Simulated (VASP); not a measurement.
# YLu3 (Pm-3m) in VASP: a series of runs

The runs below take YLu3 through single point, with LDA.

Program: VASP 6.6.1. These are calculated values, not measurements. Logs are shortened: lines on timing, memory, paths and dates and some standing lists are left out, and cuts for length are marked.

### 1 The cell of the first run

The structure is cubic, space group Pm-3m (No. 221). Conventional cell: a = 4.729 Å, b = 4.729 Å, c = 4.729 Å, α = 90.00°, β = 90.00°, γ = 90.00°. Within 4.4 Å of Lu (site symmetry 4/mmm) lie 8 Lu at 3.34 Å and 4 Y at 3.34 Å. Y (site symmetry m-3m) has 12 Lu at 3.34 Å within 4.4 Å.

### 2 Single point, LDA

INCAR

```
SYSTEM = YLu3
PREC = Accurate
ENCUT = 520
EDIFF = 1E-6
ISMEAR = -1
SIGMA = 0.05
LREAL = .False.
LASPH = .True.
NELM = 60
ALGO = Normal
ISIF = 2
LWAVE = .False.
LCHARG = .False.
GGA = CA
NBANDS = 51
```

KPOINTS

```
regular mesh
0
Gamma
  5 5 5
  0 0 0
```

POSCAR

```
YLu3
1.0
    4.7285140381      0.0000000000      0.0000000000
    0.0000000000      4.7285140381      0.0000000000
    0.0000000000      0.0000000000      4.7285140381
Lu Y
3 1
Direct
    0.0000000000      0.0000000000      0.0000000000
    0.0000000000      0.5000000000      0.5000000000
    0.5000000000      0.0000000000      0.5000000000
    0.5000000000      0.5000000000      0.0000000000
```

Potentials or basis: VASP PAW PBE potentials, release 64 (Lu, Y_sv).

Launch:

```bash
cat potpaw_PBE.64/Lu/POTCAR potpaw_PBE.64/Y_sv/POTCAR > POTCAR
mpirun -np 1 vasp_std > vasp.out
```

OUTCAR:

```text
SYSTEM = YLu3
   PREC = Accurate
   ENCUT = 520
   EDIFF = 1E-6
   ISMEAR = -1
   LREAL = .False.
   LASPH = .True.
   NELM = 60
   ISIF = 2
   GGA = CA

 ion  position               nearest neighbor table
   1  0.000  0.000  0.000-   2 3.34   3 3.34   4 3.34   2 3.34   3 3.34   2 3.34   4 3.34   2 3.34
                             3 3.34   4 3.34   3 3.34   4 3.34
   2  0.000  0.500  0.500-   1 3.34   3 3.34   4 3.34   1 3.34   4 3.34   1 3.34   3 3.34   1 3.34
                             3 3.34   4 3.34   4 3.34   3 3.34
   3  0.500  0.000  0.500-   1 3.34   2 3.34   4 3.34   1 3.34   4 3.34   2 3.34   4 3.34   4 3.34
                             1 3.34   2 3.34   1 3.34   2 3.34
   4  0.500  0.500  0.000-   1 3.34   2 3.34   3 3.34   2 3.34   3 3.34   1 3.34   3 3.34   3 3.34
                             1 3.34   2 3.34   2 3.34   1 3.34

  LATTYP: Found a simple cubic cell.
 ALAT       =     4.7285140381

  Lattice vectors:

 A1 = (   4.7285140381,   0.0000000000,   0.0000000000)
 A2 = (   0.0000000000,   4.7285140381,   0.0000000000)
 A3 = (   0.0000000000,   0.0000000000,   4.7285140381)

Analysis of symmetry for initial positions (statically):
=====================================================================
 Subroutine PRICEL returns:
 Original cell was already a primitive cell.

 Routine SETGRP: Setting up the symmetry group for a
 simple cubic supercell.

 Subroutine GETGRP returns: Found 48 space group operations
 (whereof 16 operations were pure point group operations)
 out of a pool of 48 trial point group operations.

The static configuration has the point symmetry D_4h.
 The point group associated with its full space group is O_h .

Analysis of symmetry for dynamics (positions and initial velocities):
=====================================================================
 Subroutine PRICEL returns:
 Original cell was already a primitive cell.

 Routine SETGRP: Setting up the symmetry group for a
 simple cubic supercell.

 Subroutine GETGRP returns: Found 48 space group operations
 (whereof 16 operations were pure point group operations)
 out of a pool of 48 trial point group operations.

The dynamic configuration has the point symmetry D_4h.
 The point group associated with its full space group is O_h .

 Subroutine INISYM returns: Found 48 space group operations
 (whereof 16 operations are pure point group operations),
 and found     1 'primitive' translations

----------------------------------------------------------------------------------------

[... 82 lines left out ...]
   LREAL  =      F    real-space projection
   EDIFFG = 0.1E-04   stopping-criterion for IOM
   NSW    =      0    number of steps for IOM
   IBRION =     -1    ionic relax: 0-MD 1-quasi-New 2-CG
   NFREE  =      0    steps in history (QN), initial steepest desc. (CG)
   ISIF   =      2    stress and relaxation
   ISYM   =      2    0-nonsym 1-usesym 2-fastsym
   POTIM  = 0.5000    time-step for ionic-motion
   TEBEG  =    0.0;   TEEND  =   0.0 temperature during run
   PSTRESS=    0.0 pullay stress
   NELECT =      86.0000    total number of electrons
   NUPDOWN=      -1.0000    fix difference up-down
   EMIN   =  10.00;   EMAX   =-10.00  energy-range for DOS
   EFERMI =   0.00;   METHOD = LEGACY
   ISMEAR =    -1;   SIGMA  =   0.05  broadening in eV -4-tet -1-fermi 0-gaus
   EFERMI_NEDOS =   21; number of points for ismear=-14 and -15
   IALGO  =     38    algorithm
   IMIX   =      4    mixing-type and parameters
     AMIX     =   0.40;   BMIX     =  1.00
     AMIX_MAG =   1.60;   BMIX_MAG =  1.00
  volume/ion in A,a.u.               =      26.43       178.37
  Fermi-wavevector in a.u.,A,eV,Ry     =   1.528210  2.887898 31.775387  2.335425
  Thomas-Fermi vector in A             =   2.636000
   LORBIT       =      0    0 simple, 1 ext, 2 COOP (PROOUT), +10 PAW based schemes
   GGA     = CA    functional components
   LHFCALC =     F    Hartree Fock is set to
   AEXX    =    0.0000 exact exchange contribution
   IVDW    =     0    specifies the selected vdW correction
   LEPSILON=     F    determine dielectric tensor
   LRPA    =     F    only Hartree local field effects (RPA)
 non-spin polarized calculation
  energy-cutoff  :      520.00
  volume of cell :      105.72
 maximum number of plane-waves:      2897
 NGX is ok and might be reduce to    36
   NGX = 17   NGY = 17   NGZ = 17

 number of electron      85.9999946 magnetization

 Free energy of the ion-electron system (eV)
  ---------------------------------------------------
  ext. energy  EPLUGINS =         0.00000000
  ---------------------------------------------------
  free energy    TOTEN  =       -22.45999576 eV

  energy without entropy =      -22.40891347  energy(sigma->0) =      -22.43445461

 E-fermi :   2.7469     XC(G=0): -11.2260

 val. band max:        2.7130482536   @ k =   0.4000   0.2000   0.2000
 cond. band min:       2.7562186254   @ k =   0.4000   0.4000   0.2000
 fundamental gap:      0.0431703718
 Fermi energy:         2.7469364308

 k-point     1 :       0.0000    0.0000    0.0000
  band No.  band energies     occupation
      1     -52.9577      2.00000
      2     -52.9094      2.00000
      3     -52.9094      2.00000
      4     -39.1001      2.00000
      5     -24.0684      2.00000
      6     -24.0684      2.00000
[... 529 lines left out ...]
     50       4.8063      0.00000
     51       4.9343      0.00000

------------------------ aborting loop because EDIFF is reached ----------------------------------------

  FORCE on cell =-STRESS in cart. coord.  units (eV):
  Direction    XX          YY          ZZ          XY          YZ          ZX
  --------------------------------------------------------------------------------------
  -------------------------------------------------------------------------------------
  Total        0.0729871      0.0729871      0.0729871      0.0000000      0.0000000     -0.0000000
  in kB        1.1060702      1.1060702      1.1060702      0.0000000      0.0000000     -0.0000000
  external PRESSURE =       1.1060702 kB  Pullay stress =       0.0000000 kB

 VOLUME and BASIS-vectors are now :
 -----------------------------------------------------------------------------
  energy-cutoff  :      520.00
  volume of cell :      105.72
      direct lattice vectors                 reciprocal lattice vectors
     4.728514038  0.000000000  0.000000000     0.211482929  0.000000000  0.000000000
     0.000000000  4.728514038  0.000000000     0.000000000  0.211482929  0.000000000
     0.000000000  0.000000000  4.728514038     0.000000000  0.000000000  0.211482929

 POSITION                                       TOTAL-FORCE (eV/Angst)
 -----------------------------------------------------------------------------------
      0.00000      0.00000      0.00000         0.000000      0.000000      0.000000
      0.00000      2.36426      2.36426         0.000000      0.000000      0.000000
      2.36426      0.00000      2.36426         0.000000      0.000000      0.000000
      2.36426      2.36426      0.00000         0.000000      0.000000      0.000000
 -----------------------------------------------------------------------------------
    total drift:                                0.000000      0.000000      0.000000

  FREE ENERGIE OF THE ION-ELECTRON SYSTEM (eV)
  ---------------------------------------------------
  free  energy   TOTEN  =       -22.4599957587 eV

  energy  without entropy=      -22.4089134664  energy(sigma->0) =      -22.43445461
```

OSZICAR:

```text
N       E                     dE             d eps       ncg     rms          rms(c)
DAV:   1     0.793254841486E+03    0.79325E+03   -0.30601E+04  1476   0.532E+03
DAV:   2     0.106713051693E+03   -0.68654E+03   -0.65319E+03  1340   0.885E+02
DAV:   3    -0.454514261467E+01   -0.11126E+03   -0.10832E+03  1092   0.223E+02
DAV:   4    -0.220907746746E+02   -0.17546E+02   -0.16992E+02  1567   0.644E+01
DAV:   5    -0.231587487742E+02   -0.10680E+01   -0.10644E+01  1661   0.145E+01    0.242E+01
DAV:   6    -0.224945710921E+02    0.66418E+00   -0.29724E+00  1533   0.145E+01    0.150E+01
DAV:   7    -0.224550911647E+02    0.39480E-01   -0.64871E-01  1522   0.421E+00    0.425E+00
DAV:   8    -0.224613690425E+02   -0.62779E-02   -0.85408E-02  1472   0.172E+00    0.740E-01
DAV:   9    -0.224599303455E+02    0.14387E-02   -0.99813E-03  1536   0.724E-01    0.385E-01
DAV:  10    -0.224600556303E+02   -0.12528E-03   -0.25528E-03  1370   0.275E-01    0.185E-01
DAV:  11    -0.224599989883E+02    0.56642E-04   -0.28909E-04  1413   0.744E-02    0.531E-02
DAV:  12    -0.224599957319E+02    0.32564E-05   -0.45205E-05  1332   0.297E-02    0.595E-03
DAV:  13    -0.224599957587E+02   -0.26837E-07   -0.28434E-06   968   0.140E-02
   1 F= -.22459996E+02 E0= -.22434455E+02  d E =-.510823E-01
```

It took 27 s on 1 thread of Intel Xeon 8481C, shared host; peak memory 0.21 GiB.

Results:

```
Free energy            : -22.4600 eV
Pressure               : 0.1 GPa
Band gap on the k mesh : zero (bands 43 and 44 overlap by 1.75 eV)
```

Levels at points of the mesh, in eV from the Fermi level:
```
           k point  band 42  band 43  band 44  band 45  band 46  band 47
(0.00, 0.00, 0.00)    -1.14    -1.14    -1.14     2.17     2.17     2.17
```

Caveat: the PAW data sets were made with another functional, which shifts forces and pressure a little; spin-orbit coupling is left out, which moves the levels of the heavy elements.

### 3 Single point, LDA

INCAR

```
PREC = Accurate
ENCUT = 520
EDIFF = 1E-6
ISMEAR = -1
SIGMA = 0.05
LREAL = F
LASPH = T
NELM = 80
ALGO = Normal
ISIF = 2
LWAVE = F
LCHARG = F
GGA = CA
NBANDS = 51
```

KPOINTS

```
regular mesh
0
Gamma
  5 5 5
```

POSCAR is that of step 2.

Potentials or basis: VASP PAW PBE potentials, release 64 (Lu, Y_sv).

Launch:

```bash
cat potpaw_PBE.64/Lu/POTCAR potpaw_PBE.64/Y_sv/POTCAR > POTCAR
mpirun -np 1 vasp_std > vasp.out
```

It took 21 s on 1 thread of Intel Xeon 8481C, shared host; peak memory 0.21 GiB.

It converged, with:

```yaml
Free_energy: -22.4600 eV
Pressure: 0.1 GPa
Band_gap_on_the_k_mesh: zero (bands 43 and 44 overlap by 1.75 eV)
```

Levels at points of the mesh, in eV from the Fermi level:
```csv
k point,band 40,band 41,band 42,band 43,band 44,band 45,band 46,band 47,band 48,band 49
"(0.00, 0.00, 0.00)",-2.38,-2.10,-1.14,-1.14,-1.14,2.17,2.17,2.17,2.67,2.67
```

Caveat: the PAW data sets were made with another functional, which shifts forces and pressure a little; spin-orbit coupling is left out, which moves the levels of the heavy elements.

The gap in the log of VASP goes by the Fermi energy; the results here count the filled bands.